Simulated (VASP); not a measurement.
Output of a VASP run:

OSZICAR:
```
       N       E                     dE             d eps       ncg     rms          rms(c)
DAV:   1     0.240715585580E+03    0.24072E+03   -0.20196E+04   480   0.153E+03
DAV:   2    -0.117735004716E+02   -0.25249E+03   -0.25058E+03   624   0.328E+02
DAV:   3    -0.302464367890E+02   -0.18473E+02   -0.18435E+02   672   0.756E+01
DAV:   4    -0.309930105157E+02   -0.74657E+00   -0.74622E+00   720   0.133E+01
DAV:   5    -0.310105742102E+02   -0.17564E-01   -0.17563E-01   656   0.185E+00    0.328E+01
DAV:   6    -0.255074616052E+02    0.55031E+01   -0.41136E+01   520   0.224E+01    0.386E+01
DAV:   7    -0.253790647759E+02    0.12840E+00   -0.31146E+00   632   0.790E+00    0.236E+01
DAV:   8    -0.251538482218E+02    0.22522E+00   -0.16132E+00   512   0.545E+00    0.422E+00
DAV:   9    -0.250845567783E+02    0.69291E-01   -0.44996E-01   704   0.257E+00    0.177E+00
DAV:  10    -0.250891618127E+02   -0.46050E-02   -0.40494E-02   608   0.771E-01    0.593E-01
DAV:  11    -0.250876976945E+02    0.14641E-02   -0.67231E-03   704   0.271E-01    0.198E-01
DAV:  12    -0.250876088519E+02    0.88843E-04   -0.17352E-03   608   0.142E-01    0.308E-02
DAV:  13    -0.250876116329E+02   -0.27810E-05   -0.85444E-05   624   0.386E-02    0.400E-02
DAV:  14    -0.250876126929E+02   -0.10599E-05   -0.24463E-05   544   0.159E-02    0.118E-02
DAV:  15    -0.250876112434E+02    0.14495E-05   -0.91765E-06   536   0.897E-03    0.419E-03
DAV:  16    -0.250876112500E+02   -0.66270E-08   -0.33768E-07   400   0.270E-03
   1 F= -.25087611E+02 E0= -.25087609E+02  d E =-.250876E+02
```

OUTCAR:
```
------------------------ aborting loop because EDIFF is reached ----------------------------------------
  FORCE on cell =-STRESS in cart. coord.  units (eV):
  Direction    XX          YY          ZZ          XY          YZ          ZX
  --------------------------------------------------------------------------------------
  Total       -0.0897507     -0.0897507     -0.0897507     -0.0000000     -0.0000000     -0.0000000
  in kB       -1.1507264     -1.1507264     -1.1507264     -0.0000000     -0.0000000     -0.0000000
  external PRESSURE =      -1.1507264 kB  Pullay stress =       0.0000000 kB
  volume of cell :      124.96
      direct lattice vectors                 reciprocal lattice vectors
     4.999486906  0.000000000  0.000000000     0.200020526  0.000000000  0.000000000
     0.000000000  4.999486906  0.000000000     0.000000000  0.200020526  0.000000000
     0.000000000  0.000000000  4.999486906     0.000000000  0.000000000  0.200020526
  FREE ENERGIE OF THE ION-ELECTRON SYSTEM (eV)
  ---------------------------------------------------
  free  energy   TOTEN  =       -25.0876112500 eV

  energy  without entropy=      -25.0876061500  energy(sigma->0) =      -25.08760870

 reached required accuracy - stopping structural energy minimisation
```
(Selected blocks of OUTCAR.)

**POSCAR**
```
Sr3AsN
1
    4.9994869065     0.0000000000     0.0000000000
    0.0000000000     4.9994869065     0.0000000000
   -0.0000000000     0.0000000000     4.9994869065
Sr As N
3 1 1
Direct
  0.0000000000   0.5000000000   0.5000000000
  0.5000000000   0.0000000000   0.5000000000
  0.5000000000   0.5000000000   0.0000000000
  0.0000000000   0.0000000000   0.0000000000
  0.5000000000   0.5000000000   0.5000000000
```

Reconstruct the remaining input files.

One answer among several that fit: the input of the run itself, LDA (Ceperley-Alder, Perdew-Zunger), plane waves, VASP's LDA PAW potentials (set 64).

### INCAR
```
# general
SYSTEM =Sr3AsN
PREC   =Accurate
ENCUT  =520   # plane-wave cut-off (eV)
LREAL  =.FALSE.
LASPH  =.TRUE.

# electronic loop
EDIFF  =1E-6   # SCF stop (eV)
NELM   =100
ALGO   =Normal   # blocked Davidson
LMAXMIX=4   # l cut-off of mixed one-centre charges

# smearing
ISMEAR =0   # Gaussian
SIGMA  =0.05   # width (eV)

# ions
IBRION =2
NSW    =60
ISIF   =3   # ions, shape and volume
EDIFFG =-0.02   # ionic stop

# output
LWAVE  =.FALSE.
LCHARG =.FALSE.
```

**KPOINTS**
```
Regular mesh
0
Gamma
4 4 4
```

POTCAR, in this order: Sr_sv As N (LDA.64 set). Program: vasp_std.

The structure comes from a computed database's Sr3AsN entry (Pm-3m); how it stands against other phases isn't given here. It was relaxed first, which changed the volume by -6 %. The start is the result of an earlier pass.
